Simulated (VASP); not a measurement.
An input for Quantum ESPRESSO's pw.x (written as the equivalent of a VASP run, and not itself run):

```
&CONTROL
  calculation = 'vc-relax'
  pseudo_dir = './pseudo'
  outdir = './out'
  tprnfor = .true.
  tstress = .true.
  nstep = 60
  forc_conv_thr = 0.00039
/
&SYSTEM
  ibrav = 0
  nat = 2
  ntyp = 1
  ecutwfc = 72
  occupations = 'smearing'
  smearing = 'gaussian'
  degauss = 0.003675
  input_dft = 'vdw-df2'
/
&ELECTRONS
  conv_thr = 7.3e-08
  electron_maxstep = 100
/
&IONS
/
&CELL
/
ATOMIC_SPECIES
  Sn 118.710 Sn.upf
CELL_PARAMETERS angstrom
     0.0000000    3.2445000    3.2445000
     3.2445000    0.0000000    3.2445000
     3.2445000    3.2445000    0.0000000
ATOMIC_POSITIONS crystal
  Sn   0.0000000  0.0000000  0.0000000
  Sn   0.2500000  0.2500000  0.2500000
K_POINTS automatic
  6 6 6 0 0 0
```

Translate this input to VASP (INCAR, KPOINTS, POSCAR, choice of POTCAR).

One answer among several that fit: 
**INCAR**
```
NSW=60
LREAL=.FALSE.
ENCUT=520   # plane-wave cut-off (eV)
LMAXMIX=4
IBRION=2   # conjugate gradients
LCHARG=.FALSE.
LWAVE=.FALSE.
LASPH=.TRUE.
NELM=100
LUSE_VDW=.TRUE.
GGA=ML
SIGMA=0.05   # width (eV)
ALGO=Normal   # blocked Davidson
ISMEAR=0
SYSTEM=Sn
ISIF=3
EDIFFG=-0.01   # ionic stop
AGGAC=0.0
ZAB_VDW=-1.8867
PREC=Accurate
EDIFF=1E-6
```

**KPOINTS**
```
Automatic mesh
0
Gamma
6 6 6
0 0 0
```

**POSCAR**
```
Sn
1.0
  0.0000000000   3.2445000000   3.2445000000
  3.2445000000   0.0000000000   3.2445000000
  3.2445000000   3.2445000000   0.0000000000
Sn
2
Direct
  0.0000000000   0.0000000000   0.0000000000
  0.2500000000   0.2500000000   0.2500000000
```

POTCAR, in this order: Sn_d (PBE.64 set). Program: vasp_std.

Limits of the translation: the potentials are each code's own (VASP's PAW set, PseudoDojo norm-conserving files in pw.x), so ENCUT and ecutwfc are chosen apart and not converted; conv_thr bounds pw.x's estimated SCF error, while EDIFF bounds the energy change between steps; forc_conv_thr acts on force components and is met together with etot_conv_thr.

The compound is Sn in the diamond structure, grey tin, stable below 13 °C. This run relaxes it. Symmetry was kept, so distortions that lower it aren't found.
